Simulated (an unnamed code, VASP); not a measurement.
## Two plane-wave programs on Ba3PrBr

```
Ba Pr Br
1.0
     6.55230    0.00000    0.00000
     0.00000    6.55230    0.00000
     0.00000    0.00000    6.55230
Ba Pr Br
3 1 1
Direct
  0.50000 0.00000 0.00000
  0.00000 0.00000 0.50000
  0.00000 0.50000 0.00000
  0.00000 0.00000 0.00000
  0.50000 0.50000 0.50000
```

Change from the starting cell: species swapped into the Li3BrO type (Pm-3m, No. 221).

Alike in both runs: functional PBE; k mesh 4 × 4 × 4; occupations gaussian, width 0.1 eV; no spin polarisation.

The unnamed code relaxed the structure, and its values are those at the end. VASP's run is a single point on that final structure, the one shown.

```csv
,VASP,unnamed code
version,VASP 6.6.1,unnamed code
potentials or method,"VASP PAW PBE potentials, release 64 (Ba_sv, Pr, Br)","scalar-relativistic, plane waves, PAW"
plane-wave cutoff (eV),520,660
valence electrons in the cell,50,48
```

The unnamed code gave:

| Quantity | Value |
| --- | --- |
| gap on the k mesh at the Fermi level (eV) | none |
| pressure (GPa) | -0.2 |

**Question.** Estimate VASP's values.

**Answer.** gap on the k mesh at the Fermi level (eV): none; pressure (GPa): -0.9.

A gap of «none» marks a metal or a gap that the smearing closes. The two sets of potentials don't hold the same shells in valence.

Caveats: the run has no spin polarisation; without U or exact exchange the f levels are misplaced, which can close gaps and shift moments and volumes. Spin polarisation is off, so any magnetic state and its effect on volume and gap are missing. The runs have no spin-orbit coupling, so splittings on Ba, Pr are missing.

Cost of the runs:

|  | unnamed code | VASP |
| --- | --- | --- |
| wall time | 65 s | not given |
| run on | 1 thread | 1 core |
| processor | Arm Neoverse V2 | Intel Xeon 6975P-C (Granite Rapids) |
| launch command | `dft run input.yaml --threads 1 --pin off --max-ram 2560MiB --backend cpu --events-out ev --progress --plain --runs-dir out` | `mpirun -np 1 vasp_std > vasp.out` |

Each time is that of a single run on a shared host, so it is rough. The unnamed code's time covers its whole relaxation, of 9 steps. The unnamed code was a development build.
